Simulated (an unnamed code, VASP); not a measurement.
## GaSb: VASP beside the unnamed code

Aim: how closely do two programs agree when they are given the same cell, functional and k mesh? The cell is generated by rule, not measured, and may not be a known phase. Of the first pair: The structure shown is the start of the unnamed-code relaxation below; VASP solves that cell, so the two are compared at the walk's first step.

Program: the unnamed code. Level of theory: plane waves, with VASP 6.6.1 beside it; r2SCAN. Results are calculated unless marked as measured.

## (1) Starting point

It takes space group R3m (No. 160, trigonal). Conventional cell: a = 4.377 Å, b = 4.377 Å, c = 10.810 Å, α = 90.00°, β = 90.00°, γ = 120.00°. Nearest to Ga lie 4 Sb at 2.68 to 2.70 Å. Nearest to Sb lie 4 Ga at 2.68 to 2.70 Å. Farther neighbours are not listed.

Coordinates:

```cif
data_structure
_symmetry_space_group_name_H-M 'P 1'
_symmetry_Int_Tables_number 1
_cell_length_a 4.3770
_cell_length_b 4.3770
_cell_length_c 10.8097
_cell_angle_alpha 90.000
_cell_angle_beta 90.000
_cell_angle_gamma 120.000
_cell_volume 179.35
loop_
_atom_site_label
_atom_site_type_symbol
_atom_site_fract_x
_atom_site_fract_y
_atom_site_fract_z
_atom_site_occupancy
Ga1 Ga 0.00000 0.00000 0.00000 1
Ga2 Ga 0.33333 0.66667 0.33333 1
Ga3 Ga 0.66667 0.33333 0.66667 1
Sb4 Sb 0.00000 0.00000 0.25000 1
Sb5 Sb 0.33333 0.66667 0.58333 1
Sb6 Sb 0.66667 0.33333 0.91667 1
```

## (2) the unnamed code: relaxation, r2SCAN

The unnamed code runs on its default PAW (the set named soft_2) files.

The two programs are compared at the cell with which this relaxation starts, whose forces are those of its first step.

Input file input.yaml:

```yaml
crystal:
  lattice:
    - [4.377, 0.0, 0.0]
    - [-2.1885, 3.7905931924, 0.0]
    - [0.0, 0.0, 10.8097136163]
  atoms:
    - { symbol: Ga, position: [0.0, 0.0, 0.0] }
    - { symbol: Sb, position: [0.0, 0.0, 0.25] }
    - { symbol: Ga, position: [0.3333333333, 0.6666666667, 0.3333333333] }
    - { symbol: Sb, position: [0.3333333333, 0.6666666667, 0.5833333333] }
    - { symbol: Ga, position: [0.6666666667, 0.3333333333, 0.6666666667] }
    - { symbol: Sb, position: [0.6666666667, 0.3333333333, 0.9166666667] }
kpoints:
  mp_grid: { grid: [6, 6, 2] }
scf:
  occupations: { method: fixed }
  max_iter: 120
hamiltonian:
  xc: r2scan
output: {}
relax:
  f_tol: 0.01
  max_steps: 40
  cell: { fix: [a, b, angles] }
```

Command:

```console
> dft run input.yaml --threads 4 --pin off --max-ram 10240MiB --backend cpu --events-out ev --progress --plain --runs-dir out
```

Numbers of over 12 decimals in the logs are rounded to 6 here.

What it wrote:

```text
Engine: dft, aarch64-unknown-linux-gnu
Pseudopotentials: kind: paw
Pseudopotential: Ga, paw, valence charge 13, recommended cutoff 500 eV (meta_gga), Ga.paw
Pseudopotential: Sb, paw, valence charge 15, recommended cutoff 500 eV (meta_gga), Sb.paw
Functional definition: r2SCAN
  parameter k0 = 0.174
  parameter k1 = 0.065
  parameter a1 = 4.9479
  exchange = r2scan_x(k0 = k0, k1 = k1, a1 = a1)
  correlation = r2scan_c
Crystal: 6 atoms, lattice volume = 179.349 Å³
Basis set: ecut = 500 eV, 4497 PW (Γ), exchange–correlation on 128×128×320 points (64 copies of the dense FFT grid, shifted against one another)
Bands: 51, of which v1, the nominal top of the filled ones, is band 42 counted from 1 (41 counted from 0)
Symmetry: 18 space group operations
Space group: R3m (ITA 160), of the structure as read, at distance tolerance 5.6e-5 Å
k-points: 14 of 72 (time reversal used)
Non-local potential: Ga, projectors of the file, l = 0: 2, l = 1: 2, l = 2: 3, l = 3: 1
Non-local potential: Sb, projectors of the file, l = 0: 2, l = 1: 2, l = 2: 2, l = 3: 2
PAW form: soft (Blöchl's): semilocal exchange-correlation on the pseudo side does not see the compensation charge
PAW frozen core: Ga, regenerated for the run's functional (the file was generated under x = pbe(κ = 0.804, μ = 0.219515), c = pbe(β = 0.066725))
PAW frozen core: Sb, regenerated for the run's functional (the file was generated under x = pbe(κ = 0.804, μ = 0.219515), c = pbe(β = 0.066725))
PAW one-centre angular grid: Ga, 590 points (default); XC on 160 Gauss nodes
PAW one-centre angular grid: Sb, 590 points (default); XC on 160 Gauss nodes
Initial density: superposition of atomic densities (neutral atoms: chi_scale 0, normalization atom), corrected by the library's trained network
Initial wavefunctions: pseudopotential atomic-orbital guess
Functional: x = r2scan, c = r2scan; τ floored in thin density (d = 2e-4 eV/Å³)
SCF iter   1: F=—  HF=-30869.493453 eV  |F-HF|=—  |Δ(HF+E_count)|=         —  Δρ=7.69e-3  dr2=4.34e-2  dr2_τ=8.26e-3  ethr=1.77e-3  ⟨swp⟩=4.8  Hψ=2272  notcnv=0  defer=86
preconditioner: auto → Resta (q_TF=auto, 2.404 Å⁻¹)  ε∞=3.0  [insulator: Δε(μ)=0.074 eV  Ē_g=14.470 eV  n_scr=38 (ndim 8)  ℏωp=20.4 eV  f_vac=0.105  ε∞_Penn≈3.0]
SCF iter   2: F=—  HF=-30869.512358 eV  |F-HF|=—  |Δ(HF+E_count)|=   1.89e-2  Δρ=2.31e-3  dr2=4.43e-3  dr2_τ=1.17e-4  ethr=5.17e-5  ⟨swp⟩=2.1  Hψ=1244  notcnv=0  defer=90
SCF iter   3: F=—  HF=-30869.511908 eV  |F-HF|=—  |Δ(HF+E_count)|=   4.50e-4  Δρ=1.79e-3  dr2=2.27e-3  dr2_τ=2.60e-5  ethr=5.27e-6  ⟨swp⟩=2.0  Hψ=1082  notcnv=0  defer=64
automatic band count: iteration 3 solves 49 bands in place of 51: the levels show a gap, and the empty bands left out lie too high to hold charge; the band table lists the bands solved (type scf.n_extra_bands for more)
SCF iter   4: F=—  HF=-30869.512138 eV  |F-HF|=—  |Δ(HF+E_count)|=   2.31e-4  Δρ=6.77e-4  dr2=3.46e-4  dr2_τ=5.22e-6  ethr=2.70e-6  ⟨swp⟩=2.0  Hψ=704  notcnv=0  defer=64
SCF iter   5: F=—  HF=-30869.512194 eV  |F-HF|=—  |Δ(HF+E_count)|=   5.60e-5  Δρ=1.38e-4  dr2=1.97e-5  dr2_τ=1.19e-7  ethr=4.11e-7  ⟨swp⟩=2.0  Hψ=768  notcnv=0  defer=42
SCF iter   6: F=—  HF=-30869.512222 eV  |F-HF|=—  |Δ(HF+E_count)|=   2.78e-5  Δρ=1.67e-5  dr2=4.70e-7  dr2_τ=2.49e-9  ethr=2.35e-8  ⟨swp⟩=2.0  Hψ=838  notcnv=0  defer=24
SCF iter   7: F=-30869.512222 eV  HF=-30869.512222 eV  |F-HF|=2.43e-9  |Δ(HF+E_count)|=   1.86e-7  Δρ=2.58e-6  dr2=1.11e-8  dr2_τ=3.35e-10  ethr=1.19e-10  ⟨swp⟩=5.0  Hψ=2698  notcnv=0
SCF 1 converged in 7 iterations: F = -30869.512222 eV  dr2 = 1.11e-8
  greatest PAW one-centre occupation: 0.994 electrons in one spin orbital (limit 2), on the Ga atom at site 4 (counted from 0), in its partial waves of l = 2
relax step   1: F+E_penalty+E_count = -30869.51222210 eV  Δ(F+E_penalty+E_count) = +0.000e0 eV  max|allowed force component| = 5.117e-2 eV/Å  Δτ_max = 0.0000 Å  P = -1.804 GPa  Ω = 179.349 Å³  fix = [a, b, alpha, beta, gamma]  reactions: a -1.452, b -1.452 GPa  (7 SCF iters, dr2 threshold 1.00e-7 eV, accepted)
[...]
relax step   2: F+E_penalty+E_count = -30869.52806439 eV  Δ(F+E_penalty+E_count) = -1.584e-2 eV  max|allowed force component| = 9.177e-3 eV/Å  Δτ_max = 0.0178 Å  P = +0.236 GPa  Ω = 172.207 Å³  energy of the carried Pulay correction = +1.292e-3 eV  fix = [a, b, alpha, beta, gamma]  reactions: a -0.590, b -0.590 GPa  (7 SCF iters, dr2 threshold 6.00e-7 eV, accepted)
[...]
relax step   3: F+E_penalty+E_count = -30869.54507561 eV  Δ(F+E_penalty+E_count) = -1.701e-2 eV  max|allowed force component| = 2.026e-2 eV/Å  Δτ_max = 0.0098 Å  P = -0.750 GPa  Ω = 175.400 Å³  energy of the carried Pulay correction = +7.078e-4 eV  fix = [a, b, alpha, beta, gamma]  reactions: a -1.037, b -1.037 GPa  (6 SCF iters, dr2 threshold 6.00e-7 eV, accepted)
[...]
relax step   4: F+E_penalty+E_count = -30869.54525988 eV  Δ(F+E_penalty+E_count) = -1.843e-4 eV  max|allowed force component| = 3.115e-4 eV/Å  Δτ_max = 0.0007 Å  P = -0.693 GPa  Ω = 175.210 Å³  energy of the carried Pulay correction = +7.422e-4 eV  fix = [a, b, alpha, beta, gamma]  reactions: a -1.038, b -1.038 GPa  (4 SCF iters, dr2 threshold 7.84e-8 eV, accepted)
[...]
relax step   5: F+E_penalty+E_count = -30869.54461789 eV  Δ(F+E_penalty+E_count) = +6.420e-4 eV  max|allowed force component| = 4.058e-4 eV/Å  Δτ_max = 0.0000 Å  P = -0.696 GPa  Ω = 175.210 Å³  fix = [a, b, alpha, beta, gamma]  reactions: a -1.040, b -1.040 GPa  stress off target by 8.55e-3 GPa on what of the cell is left free  SCF on the basis re-selected at this cell (its energy is not comparable with the rows above)  (6 SCF iters)
basis re-selected at this cell: Δ(F+E_penalty+E_count) = +6.420e-4 eV, ΔP = -0.003 GPa vs the last step (what re-selecting the basis moved, of the pressure what is left beyond the Pulay correction that the steps carried, after the strain that the cell walked since its last selection, with what the two solves' SCF thresholds leave and, on support functions, any second-order correction that the steps lacked; it is no m [...]
SCF converged after 6 iterations
Free energy (F): -30869.544618 eV
Harris-Foulkes:  -30869.544618 eV  (|F-HF|=0.00e0)
Internal energy: -30869.544618 eV  (E = F + TS)
E sigma→0 (E₀):  -30869.544618 eV
Fermi energy:    7.326430 eV
--- Per-component energies (eV) ---
  E_band       = -856.943882
  E_kinetic    = 963.132479
  E_local      = -11830.857185  (includes V_loc(G=0)·N_el)
  E_nonlocal   = 2370.796134
  E_hartree    = 5446.950003
  E_xc         = -567.078526
  E_vxc        = -484.032092  (∫ρ·V_xc dr)
  E_paw        = -19819.839759  (= ΣΔE_a)
  E_vpaw       = -2800.038226  (= ΣTr[D̂ρ^β])
  E_aug_tail   = -0.000122  (compensation charges beyond the density's cutoff)
  E_vtau       = 30.155332  (kinetic-family band-sum trace: ∫τ·v_τ [+ j·A + Jᵃ·Aᵃ] dr)
  E_ewald      = -7432.206543
  E_core_change = -0.441099  (= ΣΔE_core)
  E_smearing   = -0.000000  (= −TS)
  E_closure    = -0.000000  (closes the sum)
  Σ components = -30869.544618   (vs F -30869.544618, Δ=0.00e0)
--- Forces (eV/Å), atoms counted from 1 ---
  atom   1  Ga     0.00000000     0.00000000    -0.00040554
  atom   2  Sb     0.00000000    -0.00000000     0.00040598
  atom   3  Ga    -0.00000000     0.00000000    -0.00040554
  atom   4  Sb    -0.00000000    -0.00000000     0.00040598
  atom   5  Ga     0.00000000     0.00000000    -0.00040554
  atom   6  Sb    -0.00000000    -0.00000000     0.00040598
  max |Σ_I F_I| component: 1.31e-6 eV/Å
--- Stress (GPa, compression-positive) ---
       -1.040012       0.000000      -0.000000
        0.000000      -1.040012       0.000000
        0.000000       0.000000      -0.008547
  P = ⅓ Tr σ = -0.6962 GPa (-6.962 kbar)
--- Relaxed structure (4 steps of the walk, 4 accepted, 1 SCFs on fresh bases) ---
  F+E_penalty+E_count = -30869.54461789 eV   max|allowed force component| = 4.058e-4 eV/Å   (the final SCF, on the basis selected at the relaxed cell)
  cell:  # Å, volume = 175.2103 Å³
    - [4.377000, 0, 0]
    - [-2.188500, 3.790593, 0]
    - [0, 0, 10.560291]
  atoms:
    - { symbol: Ga, position: [0, 0, -0.000674457] }
    - { symbol: Sb, position: [0, 0, 0.250674] }
    - { symbol: Ga, position: [0.333333, 0.666667, 0.332659] }
    - { symbol: Sb, position: [0.333333, 0.666667, 0.584008] }
    - { symbol: Ga, position: [0.666667, 0.333333, 0.665992] }
    - { symbol: Sb, position: [0.666667, 0.333333, 0.917341] }
```

The job ended after 19 s (4 threads of Arm Neoverse V2, shared host; peak memory 0.84 GiB).

In the SCF lines HF is the Harris–Foulkes energy and dr2 the Hartree energy of the density residual, in eV; the loop may stop once dr2 is under the threshold and the program's other checks hold. Hψ counts applications of the Hamiltonian.

## (3) VASP: single point, r2SCAN, start cell, pair 1

The same cell, functional and mesh now go to VASP, with its own data sets.

Lines of VASP's logs that name or quote its potential files are left out.

Input file INCAR:

```
SYSTEM = GaSb
PREC = Accurate
ENCUT = 440
EDIFF = 1E-06
NELM = 120
ISMEAR = 0
SIGMA = 0.01
LREAL = .FALSE.
ALGO = Normal
METAGGA = R2SCAN
LASPH = .TRUE.
NBANDS = 33
LORBIT = 11
LWAVE = .FALSE.
LCHARG = .FALSE.
ISIF = 2
GGA_COMPAT = .FALSE.
EFERMI = MIDGAP
LMIXTAU = .TRUE.
KPAR = 2
```

Input file POSCAR:

```
GaSb
1.0
    4.3770000000      0.0000000000      0.0000000000
   -2.1885000000      3.7905930000      0.0000000000
    0.0000000000      0.0000000000     10.8097140000
Ga Sb
3 3
Direct
    0.0000000000      0.0000000000      0.0000000000
    0.3333333333      0.6666666667      0.3333333333
    0.6666666667      0.3333333333      0.6666666667
    0.0000000000      0.0000000000      0.2499999537
    0.3333333333      0.6666666667      0.5833332871
    0.6666666667      0.3333333333      0.9166666204
```

Input file KPOINTS:

```
Automatic mesh
0
Gamma
6 6 2
0 0 0
```

PAW data sets: Ga_d and Sb (PBE family, release 64).

Command:

```console
> mpirun -np 2 vasp_std
```

What it wrote:

```text
[banner, memory and clock lines left out]
running    2 mpi-ranks, on    1 nodes
 distrk:  each k-point on    1 cores,    2 groups
 distr:  one band on    1 cores,    1 groups

 POSCAR found type information on POSCAR GaSb
 POSCAR found :  2 types and       6 ions
|                                                                             |
|               ----> ADVICE to this user running VASP <----                  |
|                                                                             |
|     You enforced a specific xc type in the INCAR file but a different       |
|     [... a line on the potential file left out ...]
|     I HOPE YOU KNOW WHAT YOU ARE DOING!                                     |
|                                                                             |

 LDA part: xc-table for (None), standard interpolation
 POSCAR, INCAR and KPOINTS ok, starting setup
 FFT: planning ... GRIDC
 FFT: planning ... GRID_SOFT
 FFT: planning ... GRID
 WAVECAR not read
 entering main loop
       N       E                     dE             d eps       ncg     rms          rms(c)
DAV:   1     0.275776435907E+03    0.27578E+03   -0.23527E+04   932   0.189E+03
DAV:   2    -0.711377941518E+02   -0.34691E+03   -0.34078E+03   996   0.447E+02
DAV:   3    -0.116266961327E+03   -0.45129E+02   -0.43815E+02  1058   0.136E+02
DAV:   4    -0.118239566873E+03   -0.19726E+01   -0.19621E+01  1091   0.292E+01
DAV:   5    -0.118288725149E+03   -0.49158E-01   -0.49036E-01  1256   0.462E+00    0.484E+00
DAV:   6    -0.116597783884E+03    0.16909E+01   -0.78362E-01  1073   0.112E+01    0.311E+00
DAV:   7    -0.110881371815E+03    0.57164E+01   -0.10914E+00   973   0.651E+00    0.890E-01
DAV:   8    -0.112574147778E+03   -0.16928E+01   -0.13381E+00   972   0.651E+00    0.332E-01
DAV:   9    -0.112665991602E+03   -0.91844E-01   -0.85659E-02  1079   0.188E+00    0.325E-01
DAV:  10    -0.112645062840E+03    0.20929E-01   -0.62954E-03  1103   0.555E-01    0.217E-01
DAV:  11    -0.112727562701E+03   -0.82500E-01   -0.55922E-02   940   0.136E+00    0.796E-02
DAV:  12    -0.112729839940E+03   -0.22772E-02   -0.31622E-03  1137   0.438E-01    0.620E-02
DAV:  13    -0.112729856682E+03   -0.16741E-04   -0.71919E-05  1234   0.512E-02    0.662E-02
DAV:  14    -0.112727945051E+03    0.19116E-02   -0.33878E-03   978   0.331E-01    0.111E-01
[...]
DAV:  20    -0.112731536771E+03    0.19008E-04   -0.18739E-05   822   0.299E-02    0.920E-02
DAV:  21    -0.112731565508E+03   -0.28737E-04   -0.39591E-06   861   0.136E-02    0.528E-02
DAV:  22    -0.112731560867E+03    0.46412E-05   -0.70298E-06   828   0.179E-02    0.901E-03
DAV:  23    -0.112731588218E+03   -0.27351E-04   -0.63509E-06   845   0.206E-02    0.584E-03
DAV:  24    -0.112731581356E+03    0.68625E-05   -0.65750E-07   601   0.706E-03    0.183E-03
DAV:  25    -0.112731586589E+03   -0.52332E-05   -0.94267E-07   565   0.603E-03    0.913E-04
DAV:  26    -0.112731583624E+03    0.29647E-05   -0.40023E-07   472   0.375E-03    0.143E-03
DAV:  27    -0.112731584188E+03   -0.56391E-06   -0.88062E-08   471   0.203E-03
   1 F= -.11273158E+03 E0= -.11273158E+03  d E =-.111496E-19
```

[end of part 1 of 2]

[Lines on the potential files, build, host, timing and source positions are cut from VASP's logs without a mark.]

[Logs are printed without paths, hosts, clocks, repeated set-up lines and the standing remarks that a program may print on its own settings, such as how far it seeks lower states.]

[Hosts, paths, dates, database ids (printed as entryN), source tags and the programs' standing remarks are cut or masked in the printed files.]

[VASP runs that did not converge can be left out without a line of their own.]
